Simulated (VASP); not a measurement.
Level of theory: PBE GGA with D3 dispersion (Becke-Johnson damping), VASP's PBE PAW potentials (set 64) (plane waves; VASP 6.6.1).

Input for VASP

### INCAR
```
! general
SYSTEM  = WSe2 slab of WSe2/Ni
PREC    = Normal
ENCUT   = 350
LREAL   = Auto
LASPH   = .TRUE.
SYMPREC = 1E-4

! electronic loop
EDIFF   = 1E-6
NELM    = 100
NELMIN  = 4
ALGO    = Normal
LMAXMIX = 6

! smearing
ISMEAR  = 0
SIGMA   = 0.05

! functional
GGA     = PE
IVDW    = 12

! output
LWAVE   = .FALSE.
LCHARG  = .FALSE.
LORBIT  = 11
LVHAR   = .TRUE.

! other
LDIPOL  = .TRUE.
IDIPOL  = 3
DIPOL   = 0.5 0.5 0.5
```

### POSCAR
```
WSe2 slab of WSe2/Ni
6.560
  1.0000000000   0.0000000000   0.0000000000
 -0.5000000000   0.8660253049   0.0000000000
  0.0000000000   0.0000000000   2.7962926829
W Se
4 8
Cartesian
  0.2499995000   0.1443378395   1.3981463415
 -0.0000005000   0.5773504919   1.3981463415
  0.7499995000   0.1443378395   1.3981463415
  0.4999995000   0.5773504919   1.3981463415
  0.0000005000   0.2886748130   1.6548344135
  0.0000005000   0.2886748130   1.1414582694
 -0.2499995000   0.7216874654   1.6548344135
 -0.2499995000   0.7216874654   1.1414582694
  0.5000005000   0.2886748130   1.6548344135
  0.5000005000   0.2886748130   1.1414582694
  0.2500005000   0.7216874654   1.6548344135
  0.2500005000   0.7216874654   1.1414582694
```

File KPOINTS:
```
K-points
0
Gamma
  4 4 1
```

POTCAR, in this order: W Se (PBE.64 set). Program: vasp_std. Read from the step before: WAVECAR.

What VASP printed:

File OSZICAR:
```
       N       E                     dE             d eps       ncg     rms          rms(c)
DAV:   1    -0.866367122667E+02   -0.86637E+02   -0.18227E-05   392   0.144E-02    0.637E-03
DAV:   2    -0.866367110686E+02    0.11981E-05   -0.56672E-06   392   0.933E-03    0.184E-03
DAV:   3    -0.866367108241E+02    0.24447E-06   -0.35189E-07   240   0.263E-03    0.932E-04
DAV:   4    -0.866367106609E+02    0.16323E-06   -0.23802E-07   224   0.175E-03
   1 F= -.90707507E+02 E0= -.90707507E+02  d E =-.819859E-15
```

### OUTCAR
```
------------------------ aborting loop because EDIFF is reached ----------------------------------------
 Edisp (eV)   -4.07080
  FORCE on cell =-STRESS in cart. coord.  units (eV):
  Direction    XX          YY          ZZ          XY          YZ          ZX
  --------------------------------------------------------------------------------------
  Total      -0.01866    -0.01866    -0.58883     0.00000     0.00000     0.00000
  in kB      -0.04374    -0.04374    -1.37999     0.00000     0.00000     0.00000
  external pressure =       -0.49 kB  Pullay stress =        0.00 kB
  volume of cell :      683.64
      direct lattice vectors                 reciprocal lattice vectors
     6.560000000  0.000000000  0.000000000     0.152439024  0.088010722  0.000000000
    -3.280000000  5.681126000  0.000000000     0.000000000  0.176021444  0.000000000
     0.000000000  0.000000000 18.343680000     0.000000000  0.000000000  0.054514688
 POSITION                                       TOTAL-FORCE (eV/Angst)
 -----------------------------------------------------------------------------------
      1.64000      0.94686      9.17184         0.000000     -0.000000      0.000000
     -0.00000      3.78742      9.17184         0.000000     -0.000000      0.000000
      4.92000      0.94686      9.17184         0.000000      0.000000      0.000000
      3.28000      3.78742      9.17184         0.000000      0.000000     -0.000000
      0.00000      1.89371     10.85571        -0.000000      0.000000     -0.013759
      0.00000      1.89371      7.48797         0.000000      0.000000      0.013759
     -1.64000      4.73427     10.85571        -0.000000     -0.000000     -0.013759
     -1.64000      4.73427      7.48797        -0.000000      0.000000      0.013759
      3.28000      1.89371     10.85571        -0.000000      0.000000     -0.013759
      3.28000      1.89371      7.48797        -0.000000     -0.000000      0.013759
      1.64000      4.73427     10.85571        -0.000000     -0.000000     -0.013759
      1.64000      4.73427      7.48797        -0.000000      0.000000      0.013759
 -----------------------------------------------------------------------------------
    total drift:                               -0.009279      0.005356      0.000000
  FREE ENERGIE OF THE ION-ELECTRON SYSTEM (eV)
  ---------------------------------------------------
  free  energy   TOTEN  =       -90.7075067177 eV

  energy  without entropy=      -90.7075067177  energy(sigma->0) =      -90.70750672

 total charge

# of ion       s       p       d       tot
------------------------------------------
    1        0.537   0.625   4.200   5.362
    2        0.537   0.625   4.200   5.362
    3        0.537   0.625   4.200   5.362
    4        0.537   0.625   4.200   5.362
    5        1.475   2.352   0.068   3.895
    6        1.475   2.352   0.068   3.895
    7        1.475   2.352   0.068   3.895
    8        1.475   2.352   0.068   3.895
    9        1.475   2.352   0.068   3.895
   10        1.475   2.352   0.068   3.895
   11        1.475   2.352   0.068   3.895
   12        1.475   2.352   0.068   3.895
--------------------------------------------------
tot         13.948  21.314  17.346  52.608
```
(Selected blocks of OUTCAR.)

The cell is a thin slab with vacuum, built from WSe2 (2H layered).
